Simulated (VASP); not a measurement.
Here is the system:

```yaml
crystal:
  lattice:
    - [2.83792, 0.00000, 0.00000]
    - [0.00000, 2.83792, 0.00000]
    - [0.00000, 0.00000, 3.72073]
  atoms:
    - { symbol: Cu, position: [0.00000, 0.00000, 0.00000] }
    - { symbol: Au, position: [0.50000, 0.50000, 0.50000] }
```

Method: PBE GGA, VASP's PBE PAW potentials (set 64) (plane waves; VASP). Settings: 480 eV cut-off, 12×12×10 Γ-centred mesh, first-order Methfessel-Paxton smearing of 0.10 eV, potentials Cu Au.

Each row applies one change to this cell, which was relaxed at other settings and keeps the small stress of the first row; at a fixed cut-off the stress holds a Pulay part, so it need not integrate to ΔE exactly. Stress is in GPa, positive when the cell is compressed.

```
change                                    ΔE (meV/atom)    σxx    σyy    σzz  largest shear component, with its sign (GPa)  largest force (eV/Å)
----------------------------------------  -------------  -----  -----  -----  --------------------------------------------  --------------------
none                                                0.0   0.94   0.94  -1.18                                          0.00                 0.000
uniaxial strain of +2.0 % along y                   1.3  -1.16  -2.56  -3.61                                          0.00                 0.000
biaxial strain of -2.0 % in the yz plane           12.4   6.43   7.87   5.29                                          0.00                 0.000
atom 2 (Au) moved by 0.050 Å along y                1.9   1.04   0.94  -1.01                                          0.00                 0.154
uniaxial strain of +3.0 % along z                   8.6  -2.76  -2.76  -5.15                                          0.00                 0.000
isotropic strain of -4.0 %                        119.4  25.27  25.27  22.56                                          0.00                 0.000
isotropic strain of +1.5 %                         10.8  -4.76  -4.76  -6.65                                          0.00                 0.000
atom 2 (Au) moved by 0.025 Å along y                0.5   0.97   0.94  -1.14                                          0.00                 0.077
```

Failed runs are left out, and for metals the shear rows, which the mesh's noise covers.

The compound is CuAu in the L1_0 structure.
